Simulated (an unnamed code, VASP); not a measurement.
Two plane-wave programs on TaSeS

```
Ta S Se
1.0
     3.42066    0.00000    0.00000
    -1.71033    2.96238    0.00000
     0.00000    0.00000   32.00000
Ta S Se
1 1 1
Direct
  0.00000 0.00000 0.50207
  0.33333 0.66667 0.54857
  0.66667 0.33333 0.44936
```

The cell was built by a generator and needn't be a form met in nature.

Alike in both runs: functional PBE; dispersion D3(BJ); k mesh 6 × 6 × 1; occupations gaussian, width 0.1 eV; no spin polarisation.

The unnamed code relaxed the structure, and its values are those at the end. VASP's run is a single point on that final structure, the one shown.

|  | VASP | unnamed code |
| --- | --- | --- |
| version | VASP 6.6.1 | unnamed code |
| potentials or method | VASP PAW PBE potentials, release 64 (Ta_pv, S, Se) | scalar-relativistic, plane waves, PAW |
| plane-wave cutoff (eV) | 520 | 420 |
| valence electrons in the cell | 23 | 35 |

```csv
,VASP,unnamed code,unnamed code less VASP
gap on the k mesh at the Fermi level (eV),none,none,-
rms of the force components (eV/Å),0.016,0.003,-0.0130
```

A gap of «none» marks a metal or a gap that the smearing closes. The two sets of potentials don't hold the same shells in valence.

Spin-orbit coupling is left out, which matters for the levels of Ta.

Run times:

- unnamed code: 50 s of wall time on 1 thread of an Arm Neoverse V1, started by `dft run input.yaml --threads 1 --pin off --max-ram 3072MiB --backend cpu --events-out ev --progress --plain --runs-dir out`.

Each time is that of a single run on a host shared with other jobs, which can slow it. The unnamed code's time covers its whole relaxation, of 7 steps. The unnamed code was a development build. These times show the scale of the cost.
